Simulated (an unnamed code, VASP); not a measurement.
# SnSeS (1T SnSSe monolayer) in two plane-wave programs

Aim: how closely do two programs agree when they are given the same cell, functional and k mesh? Of the first pair: The structure shown is the end of the unnamed-code relaxation below.

Method: plane waves, with VASP 6.6.1 beside it; PBE, in the unnamed code.

### Step 1. Starting point

The cell holds 3 atoms: 1 Sn, 1 S and 1 Se. Its edges and angles: a = 3.787 Å, b = 3.787 Å, c = 15.900 Å, α = 90.0°, β = 90.0°, γ = 120.0°. As first built, before any earlier steps moved the atoms or strained the cell (in the runner's words): own sheet built from covalent radii; start for a relaxation. Vacuum lies along c.

Coordinates:

```cif
data_structure
_symmetry_space_group_name_H-M 'P 1'
_symmetry_Int_Tables_number 1
_cell_length_a 3.7872
_cell_length_b 3.7872
_cell_length_c 15.9000
_cell_angle_alpha 90.000
_cell_angle_beta 90.000
_cell_angle_gamma 120.000
_cell_volume 197.50
loop_
_atom_site_label
_atom_site_type_symbol
_atom_site_fract_x
_atom_site_fract_y
_atom_site_fract_z
_atom_site_occupancy
Sn1 Sn 0.00000 0.00000 0.50327 1
S2 S 0.33333 0.66667 0.59491 1
Se3 Se 0.66667 0.33333 0.40182 1
```

### Step 2. The unnamed code: relaxation, PBE

The unnamed code runs on its PAW soft_1 files.

This run makes the geometry at which the two programs are then compared.

The input, input.yaml:

```yaml
crystal:
  lattice:
    - [3.7871986266, 0.0, 0.0]
    - [-1.8935993133, 3.2798102198, 0.0]
    - [0.0, 0.0, 15.9]
  atoms:
    - { symbol: Sn, position: [0.0, 0.0, 0.5032739583] }
    - { symbol: S, position: [0.3333333333, 0.6666666667, 0.5949082518] }
    - { symbol: Se, position: [0.6666666667, 0.3333333333, 0.40181779] }
kpoints:
  mp_grid: { grid: [7, 7, 1] }
scf:
  occupations: { method: fermi_dirac, width: 0.05 }
  max_iter: 100
  lower_state_search: "off"
hamiltonian:
  xc: pbe
  pseudopotentials: { kind: paw, paw: { folder: soft_1 } }
relax:
  adjacent_minimum: "off"
  f_tol: 0.01
  max_steps: 60
  cell: { fix: [c, alpha, beta] }
```

On the command line:

```console
> dft run input.yaml --threads 4 --pin off --max-ram 10240MiB --backend cpu --events-out ev --progress --plain --runs-dir out
```

Numbers of over 12 decimals in the logs are rounded to 6 here.

Log:

```text
Engine: dft, aarch64-unknown-linux-gnu
Pseudopotentials: kind: paw
Pseudopotential: Sn, paw, valence charge 14, recommended cutoff 420 eV (normal), soft_1/Sn.paw
Pseudopotential: S, paw, valence charge 6, recommended cutoff 420 eV (normal), soft_1/S.paw
Pseudopotential: Se, paw, valence charge 16, recommended cutoff 420 eV (normal), soft_1/Se.paw
Functional definition: PBE
  parameter kappa = 0.804
  parameter beta = 0.066725
  exchange = pbe_x(kappa = kappa, mu = beta*pi^2/3)
  correlation = pbe_c(beta = beta)
Crystal: 3 atoms, lattice volume = 197.499 Å³
Basis set: ecut = 420 eV, 3893 PW (Γ), exchange–correlation on 54×54×216 points (8 copies of the dense FFT grid, shifted against one another)
Bands: 22, of which v1, the nominal top of the filled ones, is band 18 counted from 1 (17 counted from 0)
Symmetry: 6 space group operations
Space group: P3m1 (ITA 156), of the structure as read, at distance tolerance 5.8e-5 Å
k-points: 8 of 49 (time reversal used)
Non-local potential: Sn, projectors of the file, l = 0: 2, l = 1: 2, l = 2: 2, l = 3: 1
Non-local potential: S, projectors of the file, l = 0: 2, l = 1: 2, l = 2: 1
Non-local potential: Se, projectors of the file, l = 0: 2, l = 1: 2, l = 2: 3, l = 3: 1
PAW form: soft (Blöchl's): semilocal exchange-correlation on the pseudo side does not see the compensation charge
PAW one-centre angular grid: Sn, 590 points (default); XC on 64 Gauss nodes
PAW one-centre angular grid: S, 110 points (default); XC on 64 Gauss nodes
PAW one-centre angular grid: Se, 590 points (default); XC on 64 Gauss nodes
Initial density: superposition of atomic densities (neutral atoms: chi_scale 0, normalization atom)
Initial wavefunctions: pseudopotential atomic-orbital guess
Functional: x = pbe(κ = 0.804, μ = 0.219515), c = pbe(β = 0.066725)
SCF iter   1: F=—  HF=-12396.887626 eV  |F-HF|=—  |Δ(HF+E_count)|=         —  Δρ=2.17e-2  dr2=1.53e0  ethr=3.10e-3  ⟨swp⟩=8.2  Hψ=995  notcnv=0
preconditioner: auto → Resta (q_TF=auto, 2.054 Å⁻¹)  ε∞=1.8  [insulator: Δε(μ)=1.314 eV  Ē_g=15.284 eV  σ=0.050 eV  W_gap=1.00  n_scr=28 (ndim 8)  ℏωp=13.5 eV  f_vac=0.593  D(μ)=0.00/eV (n_scr^D=0)  ε∞_Penn≈1.8  vacuum switching on, ρ_ref=1.7e-2 e/Å³]
SCF iter   2: F=—  HF=-12396.506422 eV  |F-HF|=—  |Δ(HF+E_count)|=   3.81e-1  Δρ=9.65e-3  dr2=2.46e-1  ethr=3.10e-3  ⟨swp⟩=3.0  Hψ=355  notcnv=0
SCF iter   3: F=—  HF=-12396.495953 eV  |F-HF|=—  |Δ(HF+E_count)|=   1.05e-2  Δρ=5.57e-3  dr2=1.78e-1  ethr=6.84e-4  ⟨swp⟩=3.2  Hψ=273  notcnv=0
SCF iter   4: F=—  HF=-12396.481329 eV  |F-HF|=—  |Δ(HF+E_count)|=   1.46e-2  Δρ=3.26e-3  dr2=5.39e-2  ethr=4.94e-4  ⟨swp⟩=3.0  Hψ=270  notcnv=0
SCF iter   5: F=—  HF=-12396.475727 eV  |F-HF|=—  |Δ(HF+E_count)|=   5.60e-3  Δρ=1.22e-3  dr2=3.19e-3  ethr=1.50e-4  ⟨swp⟩=2.1  Hψ=233  notcnv=0
SCF iter   6: F=—  HF=-12396.475941 eV  |F-HF|=—  |Δ(HF+E_count)|=   2.14e-4  Δρ=2.28e-4  dr2=8.49e-5  ethr=8.87e-6  ⟨swp⟩=1.9  Hψ=211  notcnv=0
SCF iter   7: F=—  HF=-12396.476037 eV  |F-HF|=—  |Δ(HF+E_count)|=   9.60e-5  Δρ=4.40e-5  dr2=3.42e-6  ethr=2.36e-7  ⟨swp⟩=2.0  Hψ=237  notcnv=0
SCF iter   8: F=—  HF=-12396.476041 eV  |F-HF|=—  |Δ(HF+E_count)|=   3.78e-6  Δρ=5.99e-6  dr2=1.00e-7  ethr=9.49e-9  ⟨swp⟩=2.2  Hψ=260  notcnv=0
SCF iter   9: F=-12396.476041 eV  HF=-12396.476041 eV  |F-HF|=1.70e-9  |Δ(HF+E_count)|=   5.40e-8  Δρ=1.65e-6  dr2=5.42e-9  ethr=2.78e-10  ⟨swp⟩=5.9  Hψ=703  notcnv=0
SCF 1 converged in 9 iterations: F = -12396.476041 eV  dr2 = 5.42e-9
  greatest PAW one-centre occupation: 1.000 electrons in one spin orbital (limit 2), on the Se atom at site 2 (counted from 0), in its partial waves of l = 2
relax step   1: F+E_penalty+E_count = -12396.47604086 eV  Δ(F+E_penalty+E_count) = +0.000e0 eV  max|allowed force component| = 5.629e-3 eV/Å  Δτ_max = 0.0000 Å  P = -0.000 GPa  Ω = 197.499 Å³  fix = [c, alpha, beta]  reactions: c +0.010 GPa  (9 SCF iters, dr2 threshold 1.00e-7 eV, accepted)
Initial density: handed on by an earlier stage of this run
Initial wavefunctions: pseudopotential atomic-orbital guess (no wavefunctions were taken with the density)
iter 1 solved again at ethr=3.88e-6 eV; its pass at ethr=3.10e-3 eV (dr2=1.40e-3 eV) is discarded
SCF iter   1: F=—  HF=-12396.476007 eV  |F-HF|=—  |Δ(HF+E_count)|=         —  Δρ=5.65e-6  dr2=5.14e-8  ethr=3.88e-6  ⟨swp⟩=3.8  Hψ=1443  notcnv=0
eigensolver tolerance schedule: the retry pair's looser diagonalisation over-reported the residual by 27167.44 of it (diagonalisation noise at an unbounded share of the residual, at the tolerance the schedule requests for it); recorded, not acted on — ethr = c·dr2/N_el stays at c = 1.0e-1
preconditioner: auto → Resta (q_TF=auto, 2.054 Å⁻¹)  ε∞=1.7  [insulator: Δε(μ)=1.068 eV  Ē_g=15.607 eV  σ=0.050 eV  W_gap=1.00  n_scr=28 (ndim 8)  ℏωp=13.5 eV  f_vac=0.603  D(μ)=0.00/eV (n_scr^D=0)  ε∞_Penn≈1.7  vacuum switching on, ρ_ref=1.8e-2 e/Å³]
SCF iter   2: F=—  HF=-12396.476041 eV  |F-HF|=—  |Δ(HF+E_count)|=   3.42e-5  Δρ=4.73e-6  dr2=7.53e-8  ethr=1.43e-10  ⟨swp⟩=4.6  Hψ=501  notcnv=0
SCF iter   3: F=—  HF=-12396.476041 eV  |F-HF|=—  |Δ(HF+E_count)|=   1.76e-8  Δρ=2.44e-6  dr2=1.10e-8  ethr=1.43e-10  ⟨swp⟩=3.0  Hψ=288  notcnv=0
SCF iter   4: F=—  HF=-12396.476041 eV  |F-HF|=—  |Δ(HF+E_count)|=   2.60e-9  Δρ=1.93e-6  dr2=6.95e-9  ethr=3.06e-11  ⟨swp⟩=1.9  Hψ=195  notcnv=0
SCF iter   5: F=—  HF=-12396.476041 eV  |F-HF|=—  |Δ(HF+E_count)|=   1.13e-9  Δρ=7.39e-7  dr2=1.25e-9  ethr=1.93e-11  ⟨swp⟩=2.0  Hψ=280  notcnv=0
SCF iter   6: F=—  HF=-12396.476041 eV  |F-HF|=—  |Δ(HF+E_count)|=  3.82e-10  Δρ=4.40e-7  dr2=3.68e-10  ethr=3.46e-12  ⟨swp⟩=3.0  Hψ=316  notcnv=0
SCF iter   7: F=—  HF=-12396.476041 eV  |F-HF|=—  |Δ(HF+E_count)|=  1.11e-10  Δρ=2.76e-7  dr2=1.24e-10  ethr=1.02e-12  ⟨swp⟩=2.0  Hψ=280  notcnv=0
SCF iter   8: F=-12396.476041 eV  HF=-12396.476041 eV  |F-HF|=2.55e-11  |Δ(HF+E_count)|=  6.37e-11  Δρ=8.46e-8  dr2=1.09e-11  ethr=1.00e-12  ⟨swp⟩=6.0  Hψ=952  notcnv=0
SCF 2 converged in 8 iterations: F = -12396.476041 eV  dr2 = 1.09e-11
relax step   2: F+E_penalty+E_count = -12396.47604086 eV  Δ(F+E_penalty+E_count) = -2.647e-9 eV  max|allowed force component| = 5.619e-3 eV/Å  Δτ_max = 0.0000 Å  P = -0.000 GPa  Ω = 197.499 Å³  fix = [c, alpha, beta]  reactions: c +0.010 GPa  stress off target by 5.31e-3 GPa on what of the cell is left free  SCF on the basis re-selected at this cell (its energy is not comparable with the rows above)  (8 SCF iters)
basis re-selected at this cell: Δ(F+E_penalty+E_count) = -2.647e-9 eV, ΔP = -0.000 GPa vs the last step (what re-selecting the basis moved, of the pressure what is left beyond the Pulay correction that the steps carried, after the strain that the cell walked since its last selection, with what the two solves' SCF thresholds leave and, on support functions, any second-order correction that the steps lacked; it is no m [...]
SCF converged after 8 iterations
Free energy (F): -12396.476041 eV
Harris-Foulkes:  -12396.476041 eV  (|F-HF|=2.55e-11)
Internal energy: -12396.476035 eV  (E = F + TS)
E sigma→0 (E₀):  -12396.476038 eV
Entropy (-TS):   -0.000006 eV (-0.002 meV/atom)
Fermi energy:    -0.755788 eV
--- Per-component energies (eV) ---
  E_band       = -801.190009
  E_kinetic    = 382.978055
  E_local      = -17221.964662  (includes V_loc(G=0)·N_el)
  E_nonlocal   = -174.876399
  E_hartree    = 8494.270082
  E_xc         = -298.190421
  E_vxc        = -251.237977  (∫ρ·V_xc dr)
  E_paw        = -7110.304359  (= ΣΔE_a)
  E_vpaw       = -524.629263  (= ΣTr[D̂ρ^β])
  E_aug_tail   = -0.000085  (compensation charges beyond the density's cutoff)
  E_ewald      = 3531.611755
  E_smearing   = -0.000006  (= −TS)
  E_closure    = 0.000000  (closes the sum)
  Σ components = -12396.476041   (vs F -12396.476041, Δ=0.00e0)
--- Forces (eV/Å), atoms counted from 1 ---
  atom   1  Sn     0.00000000     0.00000000    -0.00251887
  atom   2  S      0.00000000    -0.00000000     0.00561859
  atom   3  Se     0.00000000     0.00000000    -0.00309949
  max |Σ_I F_I| component: 2.25e-7 eV/Å
--- Stress (GPa, compression-positive) ---
       -0.005313       0.000000      -0.000000
        0.000000      -0.005313      -0.000000
       -0.000000      -0.000000       0.010296
  P = ⅓ Tr σ = -0.0001 GPa (-0.001 kbar)
--- Relaxed structure (1 steps of the walk, 1 accepted, 1 SCFs on fresh bases) ---
  F+E_penalty+E_count = -12396.47604086 eV   max|allowed force component| = 5.619e-3 eV/Å   (the final SCF, on the basis selected at the relaxed cell)
  cell:  # Å, volume = 197.4986 Å³
    - [3.787199, 0.0, 0.0]
    - [-1.893599, 3.279810, 0.0]
    - [0.0, 0.0, 15.9]
  atoms:
    - { symbol: Sn, position: [0.0, 0.0, 0.5032739583] }
    - { symbol: S, position: [0.333333, 0.666667, 0.5949082518] }
    - { symbol: Se, position: [0.666667, 0.333333, 0.40181779] }
```

Elapsed: 2.3 s, on 4 threads of Arm Neoverse V1, shared host; peak memory 0.45 GiB.

### Step 3. VASP: single point, PBE, cell relaxed in part, pair 1

The same cell, functional, mesh and smearing now go to VASP, with its own data sets.

Lines of VASP's logs that name or quote its potential files are left out.

The input, INCAR:

```
SYSTEM = SnSeS
PREC = Accurate
ENCUT = 500
EDIFF = 1E-06
NELM = 120
ISMEAR = -1
SIGMA = 0.05
LREAL = .FALSE.
ALGO = Normal
GGA = PE
NBANDS = 19
LORBIT = 11
LWAVE = .FALSE.
LCHARG = .FALSE.
ISIF = 2
LASPH = .TRUE.
GGA_COMPAT = .FALSE.
EFERMI = MIDGAP
```

The input, POSCAR:

```
SnSeS
1.0
    3.7871986266      0.0000000000      0.0000000000
   -1.8935993133      3.2798102198      0.0000000000
    0.0000000000      0.0000000000     15.9000000000
Sn S Se
1 1 1
Direct
    0.0000000000      0.0000000000      0.5032739583
    0.3333333333      0.6666666667      0.5949082518
    0.6666666667      0.3333333333      0.4018177900
```

The input, KPOINTS:

```
Automatic mesh
0
Gamma
7 7 1
0 0 0
```

The projector-augmented-wave data sets are Sn_d, S and Se (PBE family, release 64).

On the command line:

```console
> mpirun -np 1 vasp_std
```

Log:

```text
[banner, memory and clock lines left out]
running    1 mpi-ranks, on    1 nodes
 distrk:  each k-point on    1 cores,    1 groups
 distr:  one band on    1 cores,    1 groups

 POSCAR found type information on POSCAR SnS Se
 POSCAR found :  3 types and       3 ions
 LDA part: xc-table for (Slater+PW92), standard interpolation
 POSCAR, INCAR and KPOINTS ok, starting setup
 FFT: planning ... GRIDC
 FFT: planning ... GRID_SOFT
 FFT: planning ... GRID
 WAVECAR not read
 entering main loop
       N       E                     dE             d eps       ncg     rms          rms(c)
DAV:   1     0.191406322842E+03    0.19141E+03   -0.11300E+04   320   0.116E+03
DAV:   2     0.822638066100E+01   -0.18318E+03   -0.17931E+03   380   0.263E+02
DAV:   3    -0.123613485430E+02   -0.20588E+02   -0.20497E+02   399   0.102E+02
DAV:   4    -0.128873896930E+02   -0.52604E+00   -0.52557E+00   378   0.192E+01
DAV:   5    -0.129053256768E+02   -0.17936E-01   -0.17935E-01   433   0.348E+00    0.650E+00
DAV:   6    -0.125130942887E+02    0.39223E+00   -0.95587E-01   465   0.966E+00    0.459E+00
DAV:   7    -0.124971406038E+02    0.15954E-01   -0.30642E-01   358   0.357E+00    0.110E+00
DAV:   8    -0.124937809357E+02    0.33597E-02   -0.33968E-02   399   0.177E+00    0.389E-01
DAV:   9    -0.124939877285E+02   -0.20679E-03   -0.32578E-03   350   0.365E-01    0.126E-01
DAV:  10    -0.124940424299E+02   -0.54701E-04   -0.48111E-04   415   0.175E-01    0.578E-02
DAV:  11    -0.124940788649E+02   -0.36435E-04   -0.14264E-04   357   0.765E-02    0.226E-02
DAV:  12    -0.124940872084E+02   -0.83434E-05   -0.10124E-05   417   0.189E-02    0.146E-02
DAV:  13    -0.124941185748E+02   -0.31366E-04   -0.15251E-05   327   0.183E-02    0.139E-02
DAV:  14    -0.124941258648E+02   -0.72899E-05   -0.87430E-07   337   0.558E-03    0.513E-03
DAV:  15    -0.124941661365E+02   -0.40272E-04   -0.59586E-06   318   0.785E-03    0.534E-03
DAV:  16    -0.124941824259E+02   -0.16289E-04   -0.55836E-07   337   0.301E-03    0.245E-03
DAV:  17    -0.124942011481E+02   -0.18722E-04   -0.54419E-07   302   0.276E-03    0.202E-03
DAV:  18    -0.124942074737E+02   -0.63256E-05   -0.97272E-08   343   0.166E-03    0.803E-04
DAV:  19    -0.124942101374E+02   -0.26637E-05   -0.55197E-08   310   0.978E-04    0.594E-04
DAV:  20    -0.124942108783E+02   -0.74093E-06   -0.17913E-08   297   0.526E-04
   1 F= -.12494211E+02 E0= -.12494208E+02  d E =-.624791E-05
```

OUTCAR, selected parts (step 3):

```text
ion  position               nearest neighbor table
   1  0.000  0.000  0.503-   2 2.63   2 2.63   2 2.63   3 2.72   3 2.72   3 2.72
   2  0.333  0.667  0.595-   1 2.63   1 2.63   1 2.63
   3  0.667  0.333  0.402-   1 2.72   1 2.72   1 2.72

  LATTYP: Found a hexagonal cell.
 ALAT       =     3.7871986266
 C/A-ratio  =     4.1983538672

 Subroutine GETGRP returns: Found  6 space group operations
 (whereof  6 operations were pure point group operations)

The static configuration has the point symmetry C_3v.

 Found      8 irreducible k-points:

   k-points           NKPTS =      8   k-points in BZ     NKDIM =      8   number of bands    NBANDS=     19

   dimension x,y,z NGX =    28 NGY =   28 NGZ =  120
   dimension x,y,z NGXF=    56 NGYF=   56 NGZF=  240

   ENCUT  =  500.0 eV  36.75 Ry    6.06 a.u.   6.90  6.90 28.99*2*pi/ulx,y,z

   NELECT =      26.0000    total number of electrons

 k-points in reciprocal lattice and weights: Automatic mesh
   0.00000000  0.00000000  0.00000000       0.020
   0.14285714  0.00000000  0.00000000       0.122
   0.28571429  0.00000000  0.00000000       0.122
   0.42857143  0.00000000  0.00000000       0.122
   0.14285714  0.14285714  0.00000000       0.122
   0.28571429  0.14285714  0.00000000       0.245
   0.42857143  0.14285714  0.00000000       0.122
   0.28571429  0.28571429  0.00000000       0.122

 average (electrostatic) potential at core
       1-109.0423       2 -93.0152       3 -59.5769

 E-fermi :  -1.7947

 k-point     1 :       0.0000    0.0000    0.0000
  band No.  band energies     occupation
    ...
      9      -3.3855      2.00000
     10      -3.2224      2.00000
     11      -3.2224      2.00000
     12      -2.3219      1.99995
     13      -2.3219      1.99995
     14      -0.6631      0.00000
     15       0.9489      0.00000
     16       2.4750      0.00000
     17       2.4750      0.00000
     18       3.4169      0.00000
    ...

 k-point     2 :       0.1429    0.0000    0.0000
  band No.  band energies     occupation
    ...
      9      -4.3505      2.00000
     10      -3.6088      2.00000
     11      -3.3586      2.00000
     12      -3.2397      2.00000
     13      -2.3601      1.99998
     14      -0.0689      0.00000
     15       1.6631      0.00000
     16       2.5380      0.00000
     17       2.9017      0.00000
     18       3.7922      0.00000
    ...

 k-point     3 :       0.2857    0.0000    0.0000
  band No.  band energies     occupation
    ...
      9      -5.7690      2.00000
     10      -4.3720      2.00000
     11      -4.2494      2.00000
     12      -3.1019      2.00000
     13      -2.5379      2.00000
     14      -0.5724      0.00000
     15       1.9991      0.00000
     16       3.3844      0.00000
     17       3.5153      0.00000
     18       4.2252      0.00000
    ...

  Total       -0.0164459     -0.0164459      0.0129691     -0.0000000      0.0000000      0.0000000
  in kB       -0.1334153     -0.1334153      0.1052101     -0.0000000      0.0000000      0.0000000
  external PRESSURE =      -0.0538735 kB  Pullay stress =       0.0000000 kB

  energy-cutoff  :      500.00
  volume of cell :      197.50
      direct lattice vectors                 reciprocal lattice vectors
     3.787198627  0.000000000  0.000000000     0.264047413  0.152447845  0.000000000
    -1.893599313  3.279810220  0.000000000     0.000000000  0.304895690  0.000000000
     0.000000000  0.000000000 15.900000000     0.000000000  0.000000000  0.062893082

 POSITION                                       TOTAL-FORCE (eV/Angst)
 -----------------------------------------------------------------------------------
      0.00000      0.00000      8.00206        -0.000000     -0.000000      0.009462
     -0.00000      2.18654      9.45904        -0.000000      0.000000      0.005260
      1.89360      1.09327      6.38890         0.000000     -0.000000     -0.014722
 -----------------------------------------------------------------------------------
    total drift:                               -0.000000     -0.000000      0.000092

  FREE ENERGIE OF THE ION-ELECTRON SYSTEM (eV)
  ---------------------------------------------------
  free  energy   TOTEN  =       -12.4942108783 eV

  energy  without entropy=      -12.4942046304  energy(sigma->0) =      -12.49420775

 total charge
# of ion       s       p       d       tot
------------------------------------------
    1        1.040   0.993  10.105  12.138
    2        1.364   2.313   0.000   3.676
    3        1.483   2.315   0.025   3.823
--------------------------------------------------
tot          3.887   5.620  10.131  19.638

[... 3 further parts left out ...]
```

### Step 4. Differences

Known differences besides the potentials themselves: the data sets hold 36 valence electrons in the unnamed code (on its PAW soft_1 files) and 26 in VASP; the cutoff is 420 eV in the unnamed code and 500 eV in VASP; the unnamed code's pressure holds a Pulay correction, VASP's none. Total energies have different zeros and are not compared.

Both answers:

```
              quantity  unnamed  VASP  difference
        pressure (GPa)    0.00  -0.01       +0.01
gap on the k mesh (eV)   1.068  1.065      +0.003
```

The largest component of a force difference here is 12 meV/Å. A gap on the mesh is an upper bound, since the band edges may lie between its points. Where the cell holds vacuum, a pressure given here is an average over it and none of the material.

### Step 5. The unnamed code: relaxation, PBE

The two programs are compared at the cell with which this relaxation starts, whose forces are those of its first step.

The structure compared here is the start of the unnamed-code relaxation; VASP solves that cell, so the two are compared at the walk's first step.

input.yaml, the sections that differ from step 2:

```yaml
crystal:
  lattice:
    - [3.45058, 0.0, 0.0]
    - [-1.72529, 2.98829, 0.0]
    - [0.0, 0.0, 15.9]
  atoms:
    - { symbol: Sn, position: [0.0, 0.0, 0.5052469] }
    - { symbol: S, position: [0.33333333, 0.66666667, 0.58842294] }
    - { symbol: Se, position: [0.66666667, 0.33333333, 0.40633016] }
kpoints:
  mp_grid: { grid: [6, 6, 1] }
relax:
  adjacent_minimum: "off"
  f_tol: 0.05
  max_steps: 40
  cell: { fix: [c, alpha, beta] }
# scf, hamiltonian: as in step 2
```

On the command line:

```console
> dft run input.yaml --threads 4 --pin off --max-ram 10240MiB --backend cpu --events-out ev --progress --plain --runs-dir out
```

Log:

```text
[...]
Crystal: 3 atoms, lattice volume = 163.950 Å³
Basis set: ecut = 420 eV, 3173 PW (Γ), exchange–correlation on 48×48×216 points (8 copies of the dense FFT grid, shifted against one another)
Bands: 22, of which v1, the nominal top of the filled ones, is band 18 counted from 1 (17 counted from 0)
Symmetry: 6 space group operations
[...]
k-points: 7 of 36 (time reversal used)
[...]
P = ⅓ Tr σ = 0.0093 GPa (0.093 kbar)
--- Relaxed structure (6 steps of the walk, 6 accepted, 1 SCFs on fresh bases) ---
[...]
cell:  # Å, volume = 197.4986 Å³
    - [3.787199, 1.2457390328265259e-17, 0]
    - [-1.893599, 3.279810, 0]
    - [0, 0, 15.9]
  atoms:
    - { symbol: Sn, position: [-1.0093214675306084e-18, 0, 0.503274] }
    - { symbol: S, position: [0.333333, 0.666667, 0.594908] }
    - { symbol: Se, position: [0.666667, 0.333333, 0.401818] }
[key lines of the parts left out:]
SCF converged after 9 iterations
Free energy (F): -12396.470366 eV
Fermi energy:    -0.790344 eV
```

Wall time 6.5 s (4 threads of Arm Neoverse V1, shared host); peak memory 0.45 GiB.

[end of part 1 of 2]

[Lines on the potential files, build, host, timing and source positions are cut from VASP's logs without a mark.]

[Logs are printed without paths, hosts, clocks, repeated set-up lines and the standing remarks that a program may print on its own settings, such as how far it seeks lower states.]

[Hosts, paths, dates, database ids (printed as entryN), source tags and the programs' standing remarks are cut or masked in the printed files.]

[VASP runs that did not converge can be left out without a line of their own.]
